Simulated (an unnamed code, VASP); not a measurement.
# Cross-check of SnO between VASP and the unnamed code

One calculation is typed for both programs; each brings its own data sets. How far apart do they land? The cell is generated by rule, not measured, and may not be a known phase. The cell is taken from a series of runs on this material, whose earlier steps may have relaxed, scaled, displaced or heated it; both programs get it as it stands.

Program: the unnamed code. Level of theory: plane waves, with VASP 6.6.1 beside it; PBEsol. Results are calculated unless marked as measured.

The structure was built from a prototype and need not be the compound's stable phase.

### Step 1. The structure

Symmetry: Amm2, No. 38, orthorhombic system. Conventional cell: a = 3.081 Å, b = 4.357 Å, c = 4.357 Å, α = 90.00°, β = 90.00°, γ = 90.00°. Nearest to Sn lie 6 O at 2.59 to 2.67 Å. Nearest to O lie 6 Sn at 2.59 to 2.67 Å. Farther neighbours and most contacts between anions are not listed.

### Step 2. VASP: single point, PBEsol, pair 1

A single point takes one fixed geometry, so differences don't come from the geometry; what else differs is listed under the comparison.

Lines of VASP's logs that name or quote its potential files are left out.

File INCAR:

```
SYSTEM = SnO
PREC = Accurate
ENCUT = 600
EDIFF = 1E-06
NELM = 120
ISMEAR = 1
SIGMA = 0.15
LREAL = .FALSE.
ALGO = Normal
GGA = PS
NBANDS = 16
LORBIT = 11
LWAVE = .FALSE.
LCHARG = .FALSE.
ISIF = 2
LASPH = .TRUE.
GGA_COMPAT = .FALSE.
KPAR = 2
```

File POSCAR:

```
SnO
1.0
    3.0805550157      0.0000000000      0.0000000000
    0.0000000000      3.0805550157      0.0000000000
    0.0000000000      0.0000000000      3.0805550157
Sn O
1 1
Direct
    0.0000000000      0.0024748652      0.0024748652
    0.5000000000      0.4816368991      0.4816368991
```

File KPOINTS:

```
Automatic mesh
0
Gamma
12 12 12
0 0 0
```

The projector-augmented-wave data sets are Sn_d and O (PBE family, release 64).

On the command line:

```console
mpirun -np 2 vasp_std
```

Numbers of over 12 decimals in the logs are rounded to 6 here.

What it wrote:

```text
[banner, memory and clock lines left out]
running    2 mpi-ranks, on    1 nodes
 distrk:  each k-point on    1 cores,    2 groups
 distr:  one band on    1 cores,    1 groups

 POSCAR found type information on POSCAR SnO
 POSCAR found :  2 types and       2 ions
|                                                                             |
|               ----> ADVICE to this user running VASP <----                  |
|                                                                             |
|     You enforced a specific xc type in the INCAR file but a different       |
|     [... a line on the potential file left out ...]
|     I HOPE YOU KNOW WHAT YOU ARE DOING!                                     |
|                                                                             |

 LDA part: xc-table for (Slater+PW92), standard interpolation
 POSCAR, INCAR and KPOINTS ok, starting setup
 FFT: planning ... GRIDC
 FFT: planning ... GRID_SOFT
 FFT: planning ... GRID
 WAVECAR not read
 entering main loop
       N       E                     dE             d eps       ncg     rms          rms(c)
DAV:   1     0.147602778319E+03    0.14760E+03   -0.11433E+04 10000   0.214E+03
DAV:   2    -0.453849871762E+00   -0.14806E+03   -0.14193E+03 11168   0.441E+02
DAV:   3    -0.120296803372E+02   -0.11576E+02   -0.11533E+02 10952   0.103E+02
DAV:   4    -0.122519801425E+02   -0.22230E+00   -0.22226E+00 11824   0.152E+01
DAV:   5    -0.122581663080E+02   -0.61862E-02   -0.61861E-02 12288   0.241E+00    0.724E+00
DAV:   6    -0.109023680797E+02    0.13558E+01   -0.95291E+00 11552   0.425E+01    0.460E+00
DAV:   7    -0.106800910863E+02    0.22228E+00   -0.13941E+00 11648   0.749E+00    0.128E+00
DAV:   8    -0.106518082499E+02    0.28283E-01   -0.14136E-01 11480   0.332E+00    0.239E-01
DAV:   9    -0.106513489402E+02    0.45931E-03   -0.40318E-03 12096   0.648E-01    0.841E-02
DAV:  10    -0.106513334499E+02    0.15490E-04   -0.36313E-04 12872   0.334E-01    0.210E-02
DAV:  11    -0.106513304366E+02    0.30134E-05   -0.11124E-04 12440   0.179E-01    0.219E-02
DAV:  12    -0.106513222955E+02    0.81410E-05   -0.19735E-05 12016   0.610E-02    0.248E-03
DAV:  13    -0.106513224205E+02   -0.12499E-06   -0.14426E-06  7040   0.114E-02
   1 F= -.10651322E+02 E0= -.10651283E+02  d E =-.118586E-03
```

OUTCAR, selected parts (step 2):

```text
ion  position               nearest neighbor table
   1  0.000  0.002  0.002-   2 2.59   2 2.59   2 2.67   2 2.67   2 2.67   2 2.67   2 2.74   2 2.74

  LATTYP: Found a simple cubic cell.
 ALAT       =     3.0805550157

 Subroutine GETGRP returns: Found  4 space group operations
 (whereof  4 operations were pure point group operations)

The static configuration has the point symmetry C_2v.

 Found    301 irreducible k-points:

   k-points           NKPTS =    301   k-points in BZ     NKDIM =    301   number of bands    NBANDS=     16

   dimension x,y,z NGX =    28 NGY =   28 NGZ =   28
   dimension x,y,z NGXF=    56 NGYF=   56 NGZF=   56

   ENCUT  =  600.0 eV  44.10 Ry    6.64 a.u.   6.15  6.15  6.15*2*pi/ulx,y,z

   NELECT =      20.0000    total number of electrons

 k-points in reciprocal lattice and weights: Automatic mesh
   0.00000000  0.00000000  0.00000000       0.001
   0.08333333  0.00000000  0.00000000       0.001
   0.00000000  0.08333333  0.00000000       0.002
   0.16666667  0.00000000  0.00000000       0.001
   0.00000000  0.16666667  0.00000000       0.002
   0.25000000  0.00000000  0.00000000       0.001
   0.00000000  0.25000000  0.00000000       0.002
   0.33333333  0.00000000  0.00000000       0.001
   0.00000000  0.33333333  0.00000000       0.002
[...]
0.41666667  0.50000000  0.50000000       0.001
   0.50000000  0.50000000  0.50000000       0.001

 average (electrostatic) potential at core
       1 -98.2186       2 -66.2725

 E-fermi :   8.6660

 k-point     1 :       0.0000    0.0000    0.0000
  band No.  band energies     occupation
    ...
      6      -9.6762      2.00000
      7       1.0865      2.00000
      8       5.8743      2.00000
      9       5.8825      2.00000
     10       5.8962      2.00000
     11      16.2372      0.00000
     12      16.4265      0.00000
     13      16.8647      0.00000
     14      17.0415      0.00000
     15      17.1972      0.00000
    ...

 k-point     2 :       0.0833    0.0000    0.0000
  band No.  band energies     occupation
    ...
      6      -9.6300      2.00000
      7       0.9804      2.00000
      8       5.9009      2.00000
      9       5.9342      2.00000
     10       5.9439      2.00000
     11      15.1337      0.00000
     12      16.2800      0.00000
     13      16.8189      0.00000
     14      17.1921      0.00000
     15      18.3424      0.00000
    ...

 k-point     3 :       0.0000    0.0833    0.0000
  band No.  band energies     occupation
    ...
      6      -9.6302      2.00000
      7       0.9817      2.00000
      8       5.9140      2.00000
      9       5.9225      2.00000
     10       5.9413      2.00000
     11      15.0963      0.00000
     12      16.4138      0.00000
     13      16.8181      0.00000
     14      17.0659      0.00000
     15      18.3736      0.00000
    ...

  Total       -0.0047002      0.0153542      0.0153542      0.0000000     -0.0147770      0.0000000
  in kB       -0.2575976      0.8414918      0.8414918      0.0000000     -0.8098625      0.0000000
  external PRESSURE =       0.4751287 kB  Pullay stress =       0.0000000 kB

  energy-cutoff  :      600.00
  volume of cell :       29.23
      direct lattice vectors                 reciprocal lattice vectors
     3.080555016  0.000000000  0.000000000     0.324616829  0.000000000  0.000000000
     0.000000000  3.080555016  0.000000000     0.000000000  0.324616829  0.000000000
     0.000000000  0.000000000  3.080555016     0.000000000  0.000000000  0.324616829

 POSITION                                       TOTAL-FORCE (eV/Angst)
 -----------------------------------------------------------------------------------
      0.00000      0.00762      0.00762         0.000000      0.230856      0.230856
      1.54028      1.48371      1.48371         0.000000     -0.230856     -0.230856
 -----------------------------------------------------------------------------------
    total drift:                               -0.000000      0.000379      0.000381

  FREE ENERGIE OF THE ION-ELECTRON SYSTEM (eV)
  ---------------------------------------------------
  free  energy   TOTEN  =       -10.6513224205 eV

  energy  without entropy=      -10.6512038350  energy(sigma->0) =      -10.65128289

 total charge
# of ion       s       p       d       tot
------------------------------------------
    1        1.398   0.625  10.030  12.053
    2        1.588   3.259   0.000   4.847
--------------------------------------------------
tot          2.986   3.884  10.030  16.899

[... 3 further parts left out ...]
```

The run ends at a pressure of 0.05 GPa, with forces up to 0.33 eV/Å.

### Step 3. The unnamed code: single point, PBEsol, pair 1

The unnamed code runs on its default PAW (the set named soft_2) files.

The same cell, functional, mesh and smearing now go to the unnamed code, which takes its cutoff from its data sets.

File input.yaml:

```yaml
crystal:
  lattice:
    - [3.0805550157, 0.0, 0.0]
    - [0.0, 3.0805550157, 0.0]
    - [0.0, 0.0, 3.0805550157]
  atoms:
    - { symbol: Sn, position: [0.0, 0.0024748652, 0.0024748652] }
    - { symbol: O, position: [0.5, 0.4816368991, 0.4816368991] }
kpoints:
  mp_grid: { grid: [12, 12, 12] }
hamiltonian:
  xc: pbesol
scf:
  occupations: { method: methfessel_paxton, width: 0.15 }
output:
  forces: true
  stress: true
  eigenvalues: true
```

On the command line:

```console
dft run input.yaml --threads 4 --pin off --max-ram 7168MiB --backend cpu --events-out ev --progress --plain --runs-dir out
```

What it wrote:

```text
Engine: dft, aarch64-unknown-linux-gnu
Pseudopotentials: kind: paw
Pseudopotential: Sn, paw, valence charge 14, recommended cutoff 420 eV (normal), Sn.paw
Pseudopotential: O, paw, valence charge 6, recommended cutoff 420 eV (normal), O.paw
Functional definition: PBEsol
  exchange = pbesol_x
  correlation = pbesol_c
Crystal: 2 atoms, lattice volume = 29.234 Å³
Basis set: ecut = 420 eV, 587 PW (Γ), exchange–correlation on 48×48×48 points (8 copies of the dense FFT grid, shifted against one another)
Bands: 14, of which v1, the nominal top of the filled ones, is band 10 counted from 1 (9 counted from 0)
Symmetry: 4 space group operations
Space group: Amm2 (ITA 38), of the structure as read, at distance tolerance 3.1e-5 Å
k-points: 301 of 1728 (time reversal used)
Non-local potential: Sn, projectors of the file, l = 0: 2, l = 1: 2, l = 2: 2, l = 3: 2
Non-local potential: O, projectors of the file, l = 0: 2, l = 1: 2, l = 2: 1
PAW form: soft (Blöchl's): semilocal exchange-correlation on the pseudo side does not see the compensation charge
PAW frozen core: Sn, regenerated for the run's functional, and the local potential with it (the file was generated under x = pbe(κ = 0.804, μ = 0.219515), c = pbe(β = 0.066725))
PAW frozen core: O, regenerated for the run's functional, and the local potential with it (the file was generated under x = pbe(κ = 0.804, μ = 0.219515), c = pbe(β = 0.066725))
PAW one-centre angular grid: Sn, 590 points (default); XC on 64 Gauss nodes
PAW one-centre angular grid: O, 110 points (default); XC on 64 Gauss nodes
Initial density: superposition of atomic densities (neutral atoms: chi_scale 0, normalization atom), corrected by the library's trained network
Initial wavefunctions: pseudopotential atomic-orbital guess
Functional: x = pbesol(κ = 0.804, μ = 0.123457), c = pbesol(β = 0.046)
SCF iter   1: F=—  HF=-6509.241634 eV  |F-HF|=—  |Δ(HF+E_count)|=         —  Δρ=1.15e-2  dr2=3.10e-2  ethr=1.77e-3  ⟨swp⟩=5.0  Hψ=21117  notcnv=0
preconditioner: auto → none  [insulator: Δε(μ)=0.215 eV  Ē_g=20.026 eV  σ=0.150 eV  W_gap=0.55  n_scr=6 (ndim 8)  ℏωp=30.7 eV  f_vac=0.000  D(μ)=0.16/eV (n_scr^D=0)  ε∞_Penn≈3.4]
SCF iter   2: F=—  HF=-6509.233538 eV  |F-HF|=—  |Δ(HF+E_count)|=   8.10e-3  S|Δr|=    0.00e0  Δρ=3.72e-3  dr2=4.20e-3  ethr=1.55e-4  ⟨swp⟩=1.6  Hψ=7183  notcnv=0
SCF iter   3: F=—  HF=-6509.232794 eV  |F-HF|=—  |Δ(HF+E_count)|=   7.44e-4  S|Δr|=    0.00e0  Δρ=5.34e-4  dr2=8.64e-5  ethr=2.10e-5  ⟨swp⟩=2.0  Hψ=4782  notcnv=0
SCF iter   4: F=—  HF=-6509.232785 eV  |F-HF|=—  |Δ(HF+E_count)|=   8.95e-6  S|Δr|=    0.00e0  Δρ=1.25e-4  dr2=3.38e-6  ethr=4.32e-7  ⟨swp⟩=1.9  Hψ=4797  notcnv=0
SCF iter   5: F=—  HF=-6509.232786 eV  |F-HF|=—  |Δ(HF+E_count)|=   5.18e-7  S|Δr|=    0.00e0  Δρ=3.02e-5  dr2=2.50e-7  ethr=1.69e-8  ⟨swp⟩=2.2  Hψ=7015  notcnv=0
SCF iter   6: F=-6509.232786 eV  HF=-6509.232786 eV  |F-HF|=7.34e-9  |Δ(HF+E_count)|=   3.33e-8  S|Δr|=    0.00e0  Δρ=7.18e-6  dr2=4.88e-9  ethr=5.00e-10  ⟨swp⟩=5.0  Hψ=18499  notcnv=0
SCF 1 converged in 6 iterations: F = -6509.232786 eV  dr2 = 4.88e-9
  greatest PAW one-centre occupation: 0.993 electrons in one spin orbital (limit 2), on the Sn atom at site 0 (counted from 0), in its partial waves of l = 2
SCF converged after 6 iterations
Stability not checked: this state was not tested for a lower state beside it, because cold or Methfessel-Paxton smearing, or corrected tetrahedra, fill the levels in a way that the test cannot read (fill_not_monotonic; see scf.lower_state_search)
Free energy (F): -6509.232786 eV
Harris-Foulkes:  -6509.232786 eV  (|F-HF|=7.34e-9)
Internal energy: -6509.232674 eV  (E = F + TS)
E sigma→0 (E₀):  -6509.232758 eV
Entropy (-TS):   -0.000112 eV (-0.056 meV/atom)
Fermi energy:    12.055288 eV
--- Per-component energies (eV) ---
  E_band       = -40.517568
  E_kinetic    = 358.689260
  E_local      = -891.698004  (includes V_loc(G=0)·N_el)
  E_nonlocal   = 17.188367
  E_hartree    = 524.884153
  E_xc         = -453.567606
  E_vxc        = -191.868597  (∫ρ·V_xc dr)
  E_paw        = -4212.430109  (= ΣΔE_a)
  E_vpaw       = -382.599442  (= ΣTr[D̂ρ^β])
  E_aug_tail   = 0.002309  (compensation charges beyond the density's cutoff)
  E_ewald      = -1852.621173
  E_core_change = 0.320128  (= ΣΔE_core)
  E_smearing   = -0.000112  (= −TS)
  E_closure    = 0.000000  (closes the sum)
  Σ components = -6509.232786   (vs F -6509.232786, Δ=0.00e0)
--- Forces (eV/Å), atoms counted from 1 ---
  atom   1  Sn     0.00000000     0.23571095     0.23571095
  atom   2  O      0.00000000    -0.23569608    -0.23569608
  max |Σ_I F_I| component: 1.49e-5 eV/Å
--- Stress (GPa, compression-positive) ---
        0.020747       0.000000      -0.000000
        0.000000       0.136368      -0.079921
       -0.000000      -0.079921       0.136368
  P = ⅓ Tr σ = 0.0978 GPa (0.978 kbar)
--- Band table (eV; the first three rows and the last of 301) ---
  k-point 0: bands = [... 6 lower, 4.4731, 9.2609, 9.2691, 9.2829, 19.6224, 19.8100, 20.2504, 20.4247]
  k-point 1: bands = [... 6 lower, 4.3685, 9.3015, 9.3095, 9.3284, 18.4824, 19.7985, 20.2046, 20.4482]
  k-point 2: bands = [... 6 lower, 4.0770, 9.4066, 9.4443, 9.4653, 16.9568, 19.8654, 20.0645, 20.4983]
  k-point 300: bands = [... 6 lower, 8.3901, 8.3971, 8.4366, 10.8749, 11.8217, 11.8806, 11.8846, 24.4678]
```

The job ended after 2.3 s (4 threads of Arm Neoverse V2, shared host).

The run ends at a pressure of 0.10 GPa, with forces up to 0.33 eV/Å.

### Step 4. Differences

Known differences besides the potentials themselves: the cutoff is 420 eV in the unnamed code and 600 eV in VASP; the unnamed code makes its cores anew for this functional, VASP keeps those of its PBE data sets. Total energies have different zeros and are not compared.

The two programs side by side:

```
      quantity  unnamed  VASP  difference
pressure (GPa)    0.10  0.05       +0.05
```

Forces (eV/Å; atoms numbered as in POSCAR):

```
atom        unnamed x, y, z           VASP x, y, z
 Sn1    0.000, 0.236, 0.236    0.000, 0.231, 0.231
  O2  0.000, -0.236, -0.236  0.000, -0.231, -0.231
```

The forces differ by 4.0 meV/Å r.m.s., which is 2.1 % of the r.m.s. force of 0.188 eV/Å (both taken over all components).

### Step 5. The unnamed code: single point, PBEsol, pair 2

With cell and atoms fixed, the geometry can't cause a difference; cores, projectors, grids and the points listed under the comparison can.

The cell is taken from a series of runs on this material, whose earlier steps may have relaxed, scaled, displaced or heated it; both programs get it as it stands.

input.yaml, the sections that differ from step 3:

```yaml
crystal:
  lattice:
    - [3.0805550157, 0.0, 0.0]
    - [0.0, 3.0805550157, 0.0]
    - [0.0, 0.0, 3.0805550157]
  atoms:
    - { symbol: Sn, position: [0.0, 0.0043310141, 0.0043310141] }
    - { symbol: O, position: [0.5, 0.4678645735, 0.4678645735] }
# kpoints, hamiltonian, scf, output: as in step 3
```

What it wrote:

```text
[...]
Crystal: 2 atoms, lattice volume = 29.234 Å³
Basis set: ecut = 420 eV, 587 PW (Γ), exchange–correlation on 48×48×48 points (8 copies of the dense FFT grid, shifted against one another)
Bands: 14, of which v1, the nominal top of the filled ones, is band 10 counted from 1 (9 counted from 0)
Symmetry: 4 space group operations
[...]
k-points: 301 of 1728 (time reversal used)
[...]
--- Band table (eV; the first three rows and the last of 301) ---
  k-point 0: bands = [... 6 lower, 4.4934, 9.2207, 9.2461, 9.2878, 19.2921, 19.6499, 20.2791, 20.6571]
  k-point 1: bands = [... 6 lower, 4.3886, 9.2691, 9.2792, 9.3305, 18.4037, 19.5836, 20.2331, 20.6895]
  k-point 2: bands = [... 6 lower, 4.0962, 9.3801, 9.4031, 9.4669, 16.9360, 19.6756, 20.0927, 20.7241]
  k-point 300: bands = [... 6 lower, 8.2851, 8.3082, 8.4243, 10.8747, 11.8221, 11.9984, 12.0065, 24.4134]
[key lines of the parts left out:]
SCF converged after 6 iterations
Free energy (F): -6509.263363 eV
Fermi energy:    12.072999 eV
P = ⅓ Tr σ = 0.3117 GPa (3.117 kbar)
```

Wall time 2.4 s (4 threads of Arm Neoverse V2, shared host).

The run ends at a pressure of 0.31 GPa, with forces up to 0.56 eV/Å.

### Step 6. VASP: single point, PBEsol, pair 2

The same cell, functional, mesh and smearing now go to VASP, with its own data sets.

INCAR is that of step 2.

File POSCAR:

```
SnO
1.0
    3.0805550157      0.0000000000      0.0000000000
    0.0000000000      3.0805550157      0.0000000000
    0.0000000000      0.0000000000      3.0805550157
Sn O
1 1
Direct
    0.0000000000      0.0043310141      0.0043310141
    0.5000000000      0.4678645735      0.4678645735
```

KPOINTS is that of step 2.

On the command line:

```console
mpirun -np 2 vasp_std
```

What it wrote:

```text
[banner, memory and clock lines left out]
running    2 mpi-ranks, on    1 nodes
[...]
[... a notice as in an earlier step ...]

 LDA part: xc-table for (Slater+PW92), standard interpolation
 POSCAR, INCAR and KPOINTS ok, starting setup
[...]
entering main loop
       N       E                     dE             d eps       ncg     rms          rms(c)
DAV:   1     0.148052579957E+03    0.14805E+03   -0.11431E+04  9992   0.214E+03
DAV:   2    -0.368712490903E+00   -0.14842E+03   -0.14239E+03 11064   0.441E+02
DAV:   3    -0.120491384637E+02   -0.11680E+02   -0.11636E+02 11016   0.103E+02
DAV:   4    -0.122741201774E+02   -0.22498E+00   -0.22494E+00 11848   0.153E+01
[...]
DAV:  11    -0.106812672567E+02    0.63819E-05   -0.10454E-04 12696   0.179E-01    0.200E-02
DAV:  12    -0.106812611218E+02    0.61350E-05   -0.16467E-05 12520   0.528E-02    0.289E-03
DAV:  13    -0.106812612667E+02   -0.14499E-06   -0.15512E-06  6752   0.120E-02
   1 F= -.10681261E+02 E0= -.10681228E+02  d E =-.101053E-03
```

(Continued in part 2 of 2.)

[Lines on the potential files, build, host, timing and source positions are cut from VASP's logs without a mark.]

[Logs are printed without paths, hosts, clocks, repeated set-up lines and the standing remarks that a program may print on its own settings, such as how far it seeks lower states.]

[Hosts, paths, dates, database ids (printed as entryN), source tags and the programs' standing remarks are cut or masked in the printed files.]

[VASP runs that did not converge can be left out without a line of their own.]
